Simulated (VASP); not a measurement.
Method: r2SCAN meta-GGA with spin-orbit coupling, VASP's PBE PAW potentials (set 64) (plane waves; VASP 6.6.1).

VASP input:

File POSCAR:
```
MgCdS2
1
    3.7822294936     0.0000000000     0.0000000000
    0.0000000000     3.7822294936     0.0000000000
   -0.0000000000     0.0000000000     5.3410946438
Mg Cd S
1 1 2
Direct
  0.5000000000   0.5000000000   0.5000000000
  0.0000000000   0.0000000000   0.0000000000
  0.0000000000   0.0000000000   0.5000000000
  0.5000000000   0.5000000000   0.0000000000
```

File KPOINTS_OPT:
```
k-points along high-symmetry lines
5
Line-mode
Reciprocal
  0.000000   0.000000   0.000000 ! GAMMA
  0.000000   0.500000   0.000000 ! X

  0.000000   0.500000   0.000000 ! X
  0.500000   0.500000   0.000000 ! M

  0.500000   0.500000   0.000000 ! M
  0.000000   0.000000   0.000000 ! GAMMA

  0.000000   0.000000   0.000000 ! GAMMA
  0.000000   0.000000   0.500000 ! Z

  0.000000   0.000000   0.500000 ! Z
  0.000000   0.500000   0.500000 ! R

  0.000000   0.500000   0.500000 ! R
  0.500000   0.500000   0.500000 ! A

  0.500000   0.500000   0.500000 ! A
  0.000000   0.000000   0.500000 ! Z

  0.000000   0.500000   0.000000 ! X
  0.000000   0.500000   0.500000 ! R

  0.500000   0.500000   0.000000 ! M
  0.500000   0.500000   0.500000 ! A
```

INCAR:
```
EDIFF=1E-6
ISMEAR=0   ! Gaussian
LMAXMIX=4   ! l cut-off of mixed one-centre charges
LASPH=.TRUE.   ! aspherical one-centre terms
NELM=100   ! most electronic steps
SYSTEM=MgCdS2
ALGO=Normal
LCHARG=.FALSE.
LMIXTAU=.TRUE.
LWAVE=.FALSE.
PREC=Accurate
LSORBIT=.TRUE.
ENCUT=400
METAGGA=R2SCAN
GGA_COMPAT=.FALSE.
SIGMA=0.05   ! width (eV)
LREAL=.FALSE.   ! projection in real space or not
MAGMOM=0 0 0 0 0 0 0 0 0 0 0 0
```

KPOINTS:
```
K-points
0
G
5 5 4
```

POTCAR, in this order: Mg Cd S (PBE.64 set). Program: vasp_ncl.

The run wrote:

### OSZICAR
```
       N       E                     dE             d eps       ncg     rms          rms(c)
DAV:   1     0.107539807999E+03    0.10754E+03   -0.10707E+04  1240   0.115E+03
DAV:   2    -0.417596162590E+02   -0.14930E+03   -0.14368E+03  1422   0.288E+02
DAV:   3    -0.515250422253E+02   -0.97654E+01   -0.97212E+01  1470   0.744E+01
DAV:   4    -0.516391636890E+02   -0.11412E+00   -0.11401E+00  1474   0.831E+00
DAV:   5    -0.516411293614E+02   -0.19657E-02   -0.19649E-02  1490   0.104E+00    0.101E+01
DAV:   6    -0.453777645507E+02    0.62634E+01   -0.51268E+00  1454   0.338E+01    0.112E+01
DAV:   7    -0.448320027339E+02    0.54576E+00   -0.86463E-01  1340   0.888E+00    0.716E+00
DAV:   8    -0.455931663159E+02   -0.76116E+00   -0.94775E-01  1374   0.764E+00    0.169E+00
DAV:   9    -0.448988971270E+02    0.69427E+00   -0.35910E-01  1318   0.530E+00    0.856E-01
DAV:  10    -0.449111822190E+02   -0.12285E-01   -0.54304E-02  1386   0.185E+00    0.340E-01
DAV:  11    -0.449232550813E+02   -0.12073E-01   -0.12088E-02  1354   0.990E-01    0.209E-01
DAV:  12    -0.449232706519E+02   -0.15571E-04   -0.38386E-04  1448   0.183E-01    0.127E-01
DAV:  13    -0.449234552115E+02   -0.18456E-03   -0.79627E-04  1324   0.251E-01    0.720E-02
DAV:  14    -0.449233336197E+02    0.12159E-03   -0.16625E-04  1282   0.146E-01    0.413E-02
DAV:  15    -0.449235262525E+02   -0.19263E-03   -0.61421E-05  1352   0.621E-02    0.150E-02
DAV:  16    -0.449236216917E+02   -0.95439E-04   -0.98229E-05  1342   0.855E-02    0.174E-02
DAV:  17    -0.449236227320E+02   -0.10404E-05   -0.69465E-06  1414   0.272E-02    0.400E-03
DAV:  18    -0.449236226616E+02    0.70402E-07   -0.72054E-07   916   0.834E-03
   1 F= -.44923623E+02 E0= -.44923623E+02  d E =-.117641E-15  mag=    -0.0000    -0.0000     0.0000
       N       E                     dE             ncg
       N       E                     dE             ncg
       N       E                     dE             ncg
```

**OUTCAR**
```
------------------------ aborting loop because EDIFF is reached ----------------------------------------
  FORCE on cell =-STRESS in cart. coord.  units (eV):
  Direction    XX          YY          ZZ          XY          YZ          ZX
  --------------------------------------------------------------------------------------
  Total       -0.0190780     -0.0190780      0.0249946      0.0000000      0.0000000      0.0000000
  in kB       -0.4000536     -0.4000536      0.5241200      0.0000000      0.0000000      0.0000000
  external PRESSURE =      -0.0919957 kB  Pullay stress =       0.0000000 kB
  volume of cell :       76.41
      direct lattice vectors                 reciprocal lattice vectors
     3.782229494  0.000000000  0.000000000     0.264394321  0.000000000  0.000000000
     0.000000000  3.782229494  0.000000000     0.000000000  0.264394321  0.000000000
     0.000000000  0.000000000  5.341094644     0.000000000  0.000000000  0.187227538
 POSITION                                       TOTAL-FORCE (eV/Angst)
 -----------------------------------------------------------------------------------
      1.89111      1.89111      2.67055         0.000000      0.000000      0.000000
      0.00000      0.00000      0.00000         0.000000      0.000000      0.000000
      0.00000      0.00000      2.67055         0.000000      0.000000      0.000000
      1.89111      1.89111      0.00000         0.000000      0.000000      0.000000
 -----------------------------------------------------------------------------------
    total drift:                               -0.000000      0.000000     -0.000000
  FREE ENERGIE OF THE ION-ELECTRON SYSTEM (eV)
  ---------------------------------------------------
  free  energy   TOTEN  =       -44.9236226616 eV

  energy  without entropy=      -44.9236226616  energy(sigma->0) =      -44.92362266

 Ion:    1  E_soc:     -0.0000278

 Ion:    2  E_soc:     -0.0512867

 Ion:    3  E_soc:     -0.0016571

 Ion:    4  E_soc:     -0.0017278
```
(Selected blocks of OUTCAR.)

### OUTCAR
```
 val. band max:        3.3449426865   @ k =   0.4000   0.0000   0.5000

 cond. band min:       4.6404558871   @ k =   0.0000   0.0000   0.0000


 Fermi energy:         3.6201283944

 k-point     1 :       0.0000    0.0000    0.0000
  band No.  band energies     occupation
      1     -10.1825      1.00000
      2     -10.1825      1.00000
      3      -8.9709      1.00000
      4      -8.9709      1.00000
      5      -4.9833      1.00000
      6      -4.9833      1.00000
      7      -4.7034      1.00000
      8      -4.7034      1.00000
      9      -4.3211      1.00000
     10      -4.3211      1.00000
     11      -4.1639      1.00000
     12      -4.1639      1.00000
     13      -3.8029      1.00000
     14      -3.8029      1.00000
     15      -1.2324      1.00000
     16      -1.2324      1.00000
     17       1.0336      1.00000
     18       1.0336      1.00000
     19       1.1154      1.00000
     20       1.1154      1.00000
     21       2.5659      1.00000
     22       2.5659      1.00000
     23       2.6722      1.00000
     24       2.6722      1.00000
     25       2.6787      1.00000
     26       2.6787      1.00000
     27       4.6405      0.00000
     28       4.6405      0.00000
     29       6.4433      0.00000
     30       6.4433      0.00000
     31       8.5905      0.00000
     32       8.5905      0.00000
     33      12.1532      0.00000
     34      12.1677      0.00000

 k-point     2 :       0.2000    0.0000    0.0000
  band No.  band energies     occupation
      1      -9.9386      1.00000
      2      -9.9386      1.00000
      3      -8.9036      1.00000
      4      -8.9036      1.00000
      5      -5.0207      1.00000
      6      -5.0207      1.00000
      7      -4.7582      1.00000
      8      -4.7582      1.00000
      9      -4.3879      1.00000
     10      -4.3879      1.00000
     11      -4.2070      1.00000
     12      -4.2070      1.00000
     13      -3.9227      1.00000
     14      -3.9227      1.00000
...
```

The structure comes from a computed database's MgCdS2 entry (P4/mmm); how it stands against other phases isn't given here. It was relaxed first. The band edges printed above are those of the 5×5×4 mesh, which misses the zone-boundary points R and M. With the high-symmetry lines included, the valence band maximum is at R (3.45 eV) and the conduction band minimum at M (4.15 eV), so the gap is indirect and only 0.70 eV.
